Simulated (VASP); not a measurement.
OSZICAR of a VASP run on Sn (diamond):

File OSZICAR:
```
       N       E                     dE             d eps       ncg     rms          rms(c)
DAV:   1     0.192132632053E+03    0.19213E+03   -0.12950E+04   360   0.193E+03
DAV:   2     0.101033539404E+02   -0.18203E+03   -0.17986E+03   362   0.396E+02
DAV:   3    -0.711185214146E+01   -0.17215E+02   -0.17022E+02   414   0.135E+02
DAV:   4    -0.760860321301E+01   -0.49675E+00   -0.49640E+00   412   0.259E+01
DAV:   5    -0.762679409437E+01   -0.18191E-01   -0.18190E-01   504   0.421E+00    0.327E+00
DAV:   6    -0.758198999948E+01    0.44804E-01   -0.28497E-02   442   0.234E+00    0.193E+00
DAV:   7    -0.756086914149E+01    0.21121E-01   -0.54093E-02   390   0.256E+00    0.171E-01
DAV:   8    -0.756292960994E+01   -0.20605E-02   -0.57163E-03   374   0.943E-01    0.589E-02
DAV:   9    -0.756335578811E+01   -0.42618E-03   -0.63383E-04   400   0.172E-01    0.155E-02
DAV:  10    -0.756336576569E+01   -0.99776E-05   -0.30945E-05   440   0.528E-02    0.627E-03
DAV:  11    -0.756336984039E+01   -0.40747E-05   -0.90916E-06   288   0.216E-02    0.232E-03
DAV:  12    -0.756336995309E+01   -0.11270E-06   -0.39783E-07   252   0.876E-03
   1 F= -.75633700E+01 E0= -.75625884E+01  d E =-.156318E-02
```

### Question
Which electronic solver shows in the log?

### Answer
It is blocked Davidson (ALGO = Normal, or the opening steps of other solvers). The INCAR had ALGO = Normal.

### Question
Can the final energy be trusted as converged?

### Answer
Self-consistency was reached. It stopped with EDIFF = 1E-6, NELM = 100 (PBE GGA, plane waves, VASP's PBE PAW potentials (set 64)).

The compound is Sn in the diamond structure, grey tin, stable below 13 °C. The cell was not relaxed at this level. The k-mesh is coarse (spacing up to 0.34 per Å, 2π included), so the numbers may not be converged in it.
